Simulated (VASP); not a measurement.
Calculation: PBE GGA, VASP's PBE PAW potentials (set 64) (plane waves; VASP).

A VASP calculation is set up with these files.

### INCAR
```
ALGO = Normal
DIPOL = 0.5 0.5 0.5
EDIFF = 1E-5
EDIFFG = -0.03
ENCUT = 400
GGA = PE
IBRION = 2
IDIPOL = 3
ISIF = 2
ISMEAR = 1
LASPH = T
LCHARG = F
LDIPOL = T
LMAXMIX = 4
LREAL = F
LWAVE = T
NELM = 100
NELMIN = 4
NSW = 50
PREC = Normal
SIGMA = 0.1
SYSTEM = Tc(001) slab
```

**POSCAR**
```
Tc(001) slab
1
    2.7473869675     0.0000000000     0.0000000000
   -1.3736934837     2.3793073026     0.0000000000
    0.0000000000     0.0000000000    28.2431341608
Tc
6
Direct
  0.6666670000   0.3333330000   0.3831200000
  0.3333330000   0.6666670000   0.3052010000
  0.6666670000   0.3333330000   0.5389600000
  0.3333330000   0.6666670000   0.4610400000
  0.6666670000   0.3333330000   0.6947990000
  0.3333330000   0.6666670000   0.6168800000
```

KPOINTS:
```
K-points
0
gamma
12 12 1
0 0 0
```

POTCAR, in this order: Tc_pv (PBE.64 set). Program: vasp_std.

Output of the run:

**OSZICAR**
```
       N       E                     dE             d eps       ncg     rms          rms(c)
DAV:   1     0.882629894774E+03    0.88263E+03   -0.43581E+04  2324   0.131E+03
DAV:   2    -0.285451066435E+02   -0.91118E+03   -0.88771E+03  1896   0.421E+02
DAV:   3    -0.638223052252E+02   -0.35277E+02   -0.34161E+02  2458   0.850E+01
DAV:   4    -0.651391408889E+02   -0.13168E+01   -0.12645E+01  2320   0.128E+01
DAV:   5    -0.651971267976E+02   -0.57986E-01   -0.57251E-01  2328   0.198E+00    0.381E+01
DAV:   6    -0.817853304272E+02   -0.16588E+02   -0.13510E+02  2518   0.588E+01    0.312E+01
DAV:   7    -0.116178167947E+03   -0.34393E+02   -0.71972E+02  2642   0.795E+01    0.425E+01
DAV:   8    -0.584273592987E+02    0.57751E+02   -0.19658E+02  2364   0.403E+01    0.100E+01
DAV:   9    -0.609292358194E+02   -0.25019E+01   -0.47661E+01  2356   0.244E+01    0.837E+00
DAV:  10    -0.602201615226E+02    0.70907E+00   -0.60202E+00  2316   0.120E+01    0.369E+00
DAV:  11    -0.602073511416E+02    0.12810E-01   -0.65705E-01  2362   0.380E+00    0.302E+00
DAV:  12    -0.601183391826E+02    0.89012E-01   -0.13433E-01  2264   0.210E+00    0.213E+00
DAV:  13    -0.600189456607E+02    0.99394E-01   -0.29885E-01  2250   0.339E+00    0.515E-01
DAV:  14    -0.600206992183E+02   -0.17536E-02   -0.98526E-02  2464   0.164E+00    0.549E-01
DAV:  15    -0.600140237333E+02    0.66755E-02   -0.30163E-02  2400   0.116E+00    0.131E-01
DAV:  16    -0.600142529144E+02   -0.22918E-03   -0.24061E-03  2224   0.316E-01    0.160E-01
DAV:  17    -0.600139651505E+02    0.28776E-03   -0.24502E-03  2244   0.338E-01    0.552E-02
DAV:  18    -0.600139892734E+02   -0.24123E-04   -0.31611E-04  2232   0.116E-01    0.372E-02
DAV:  19    -0.600140287440E+02   -0.39471E-04   -0.75556E-05  1852   0.503E-02    0.454E-02
DAV:  20    -0.600140662328E+02   -0.37489E-04   -0.25704E-04  2008   0.885E-02    0.667E-03
DAV:  21    -0.600141293363E+02   -0.63104E-04   -0.19051E-05  1350   0.269E-02    0.911E-03
DAV:  22    -0.600141586623E+02   -0.29326E-04   -0.82780E-06  1160   0.142E-02    0.635E-03
DAV:  23    -0.600141727810E+02   -0.14119E-04   -0.32083E-06  1114   0.137E-02    0.231E-03
DAV:  24    -0.600141888903E+02   -0.16109E-04   -0.30102E-06  1124   0.882E-03    0.357E-03
DAV:  25    -0.600141935989E+02   -0.47085E-05   -0.13617E-06  1090   0.715E-03
   1 F= -.60014194E+02 E0= -.60012922E+02  d E =-.600142E+02
       N       E                     dE             d eps       ncg     rms          rms(c)
DAV:   1    -0.594275252606E+02    0.58666E+00   -0.21553E+02  2172   0.136E+02    0.231E+00
DAV:   2    -0.607553276567E+02   -0.13278E+01   -0.11773E+01  2096   0.218E+01    0.455E+00
DAV:   3    -0.603288862000E+02    0.42644E+00   -0.33946E+00  2386   0.105E+01    0.182E+00
DAV:   4    -0.602816693377E+02    0.47217E-01   -0.35162E-01  2506   0.367E+00    0.109E+00
DAV:   5    -0.602755923126E+02    0.60770E-02   -0.13738E-01  2316   0.223E+00    0.639E-01
DAV:   6    -0.602710247541E+02    0.45676E-02   -0.75571E-02  2364   0.221E+00    0.376E-01
DAV:   7    -0.602690746133E+02    0.19501E-02   -0.10863E-02  2390   0.835E-01    0.165E-01
DAV:   8    -0.602690420163E+02    0.32597E-04   -0.17105E-03  2248   0.294E-01    0.483E-02
DAV:   9    -0.602690264847E+02    0.15532E-04   -0.22438E-04  2466   0.111E-01    0.293E-02
DAV:  10    -0.602690331739E+02   -0.66891E-05   -0.34783E-05  1572   0.549E-02
   2 F= -.60269033E+02 E0= -.60268228E+02  d E =-.254840E+00
       N       E                     dE             d eps       ncg     rms          rms(c)
DAV:   1    -0.602191130431E+02    0.49913E-01   -0.19880E+01  2166   0.415E+01    0.649E-01
DAV:   2    -0.603246375774E+02   -0.10552E+00   -0.95167E-01  2122   0.633E+00    0.133E+00
DAV:   3    -0.602906600463E+02    0.33978E-01   -0.24724E-01  2378   0.343E+00    0.563E-01
DAV:   4    -0.602881812454E+02    0.24788E-02   -0.17400E-02  2342   0.931E-01    0.423E-01
DAV:   5    -0.602884668895E+02   -0.28564E-03   -0.19149E-02  2492   0.931E-01    0.331E-01
DAV:   6    -0.602867343042E+02    0.17326E-02   -0.14091E-02  2442   0.959E-01    0.845E-02
DAV:   7    -0.602866178371E+02    0.11647E-03   -0.93470E-04  2402   0.245E-01    0.352E-02
DAV:   8    -0.602866057991E+02    0.12038E-04   -0.11476E-04  2196   0.700E-02    0.194E-02
DAV:   9    -0.602866026929E+02    0.31062E-05   -0.19451E-05  1378   0.290E-02
   3 F= -.60286603E+02 E0= -.60285690E+02  d E =-.272409E+00
       N       E                     dE             d eps       ncg     rms          rms(c)
DAV:   1    -0.602860258610E+02    0.57994E-03   -0.14615E-01  2172   0.356E+00    0.528E-02
DAV:   2    -0.602868054836E+02   -0.77962E-03   -0.69764E-03  2114   0.538E-01    0.118E-01
DAV:   3    -0.602865369797E+02    0.26850E-03   -0.16900E-03  2330   0.317E-01    0.496E-02
DAV:   4    -0.602865257800E+02    0.11200E-04   -0.87942E-05  1890   0.670E-02    0.407E-02
DAV:   5    -0.602865382045E+02   -0.12424E-04   -0.18241E-04  2016   0.999E-02    0.402E-02
DAV:   6    -0.602865125772E+02    0.25627E-04   -0.16104E-04  1964   0.104E-01    0.773E-03
DAV:   7    -0.602865127318E+02   -0.15455E-06   -0.92233E-06  1108   0.253E-02
   4 F= -.60286513E+02 E0= -.60285618E+02  d E =-.272319E+00
       N       E                     dE             d eps       ncg     rms          rms(c)
DAV:   1    -0.602816926177E+02    0.48200E-02   -0.25364E+00  2248   0.141E+01    0.201E-01
DAV:   2    -0.602901996100E+02   -0.85070E-02   -0.86523E-02  2012   0.195E+00    0.345E-01
DAV:   3    -0.602891058793E+02    0.10937E-02   -0.12194E-02  2504   0.871E-01    0.245E-01
DAV:   4    -0.602888306959E+02    0.27518E-03   -0.21715E-03  2386   0.335E-01    0.185E-01
DAV:   5    -0.602890503845E+02   -0.21969E-03   -0.19895E-03  2350   0.284E-01    0.195E-01
DAV:   6    -0.602886153385E+02    0.43505E-03   -0.29608E-03  2382   0.454E-01    0.419E-02
DAV:   7    -0.602886059155E+02    0.94230E-05   -0.16054E-04  2172   0.934E-02    0.228E-02
DAV:   8    -0.602886001719E+02    0.57436E-05   -0.37523E-05  1706   0.371E-02
   5 F= -.60288600E+02 E0= -.60287668E+02  d E =-.208744E-02
       N       E                     dE             d eps       ncg     rms          rms(c)
DAV:   1    -0.602885998078E+02    0.61077E-05   -0.47794E-04  2280   0.191E-01    0.320E-03
DAV:   2    -0.602886014765E+02   -0.16687E-05   -0.16296E-05  1358   0.272E-02    0.447E-03
DAV:   3    -0.602886013489E+02    0.12751E-06   -0.39324E-06  1024   0.166E-02    0.321E-03
DAV:   4    -0.602886013163E+02    0.32600E-07   -0.91159E-07  1006   0.803E-03
   6 F= -.60288601E+02 E0= -.60287669E+02  d E =-.208858E-02
       N       E                     dE             d eps       ncg     rms          rms(c)
DAV:   1    -0.602882808666E+02    0.32048E-03   -0.11365E-01  2178   0.315E+00    0.483E-02
DAV:   2    -0.602887948080E+02   -0.51394E-03   -0.49638E-03  2008   0.434E-01    0.742E-02
DAV:   3    -0.602887117760E+02    0.83032E-04   -0.93102E-04  2498   0.230E-01    0.473E-02
DAV:   4    -0.602886891323E+02    0.22644E-04   -0.13294E-04  1922   0.854E-02    0.336E-02
DAV:   5    -0.602887025079E+02   -0.13376E-04   -0.16153E-04  1968   0.854E-02    0.330E-02
DAV:   6    -0.602886829567E+02    0.19551E-04   -0.11239E-04  1908   0.907E-02    0.606E-03
DAV:   7    -0.602886828843E+02    0.72334E-07   -0.70685E-06  1090   0.196E-02
   7 F= -.60288683E+02 E0= -.60287746E+02  d E =-.815680E-04
```

**OUTCAR**
```
------------------------ aborting loop because EDIFF is reached ----------------------------------------
  FORCE on cell =-STRESS in cart. coord.  units (eV):
  Direction    XX          YY          ZZ          XY          YZ          ZX
  --------------------------------------------------------------------------------------
  Total       -2.3901408     -2.3901416     -0.8207860     -0.0000000     -0.0000000     -0.0000000
  in kB      -20.7420083    -20.7420152     -7.1229068     -0.0000000     -0.0000000     -0.0000000
  external PRESSURE =     -16.2023101 kB  Pullay stress =       0.0000000 kB
  volume of cell :      184.62
      direct lattice vectors                 reciprocal lattice vectors
     2.747386968  0.000000000  0.000000000     0.363982217  0.210145196  0.000000000
    -1.373693484  2.379307303  0.000000000     0.000000000  0.420290392  0.000000000
     0.000000000  0.000000000 28.243134161     0.000000000  0.000000000  0.035406835
 POSITION                                       TOTAL-FORCE (eV/Angst)
 -----------------------------------------------------------------------------------
      1.37369      0.79310     10.73290        -0.000000      0.000000      0.014165
     -0.00000      1.58621      8.69175         0.000000      0.000000      0.000748
      1.37369      0.79310     15.17391         0.000000     -0.000000      0.001222
     -0.00000      1.58621     13.06923        -0.000000      0.000000     -0.001222
      1.37369      0.79310     19.55139         0.000000     -0.000000     -0.000748
     -0.00000      1.58621     17.51024        -0.000000      0.000000     -0.014165
 -----------------------------------------------------------------------------------
    total drift:                                0.000000      0.000000      0.000000
  FREE ENERGIE OF THE ION-ELECTRON SYSTEM (eV)
  ---------------------------------------------------
  free  energy   TOTEN  =       -60.2886828843 eV

  energy  without entropy=      -60.2858715690  energy(sigma->0) =      -60.28774578

 reached required accuracy - stopping structural energy minimisation
```
(Selected blocks of OUTCAR.)

### CONTCAR
```
Tc(001) slab
   1.00000000000000
     2.7473869675000002    0.0000000000000000    0.0000000000000000
    -1.3736934837000001    2.3793073026000000    0.0000000000000000
     0.0000000000000000    0.0000000000000000   28.2431341608000004
  Tc
     6
Direct
     0.6666669999999968    0.3333330000000032    0.3800179221008230
     0.3333330000000032    0.6666669999999968    0.3077472537454979
     0.6666669999999968    0.3333330000000032    0.5372600008196705
     0.3333330000000032    0.6666669999999968    0.4627399991803294
     0.6666669999999968    0.3333330000000032    0.6922527462545021
     0.3333330000000032    0.6666669999999968    0.6199820778991769
```

The cell is a thin slab with vacuum, built from Tc (hcp): (001) face.
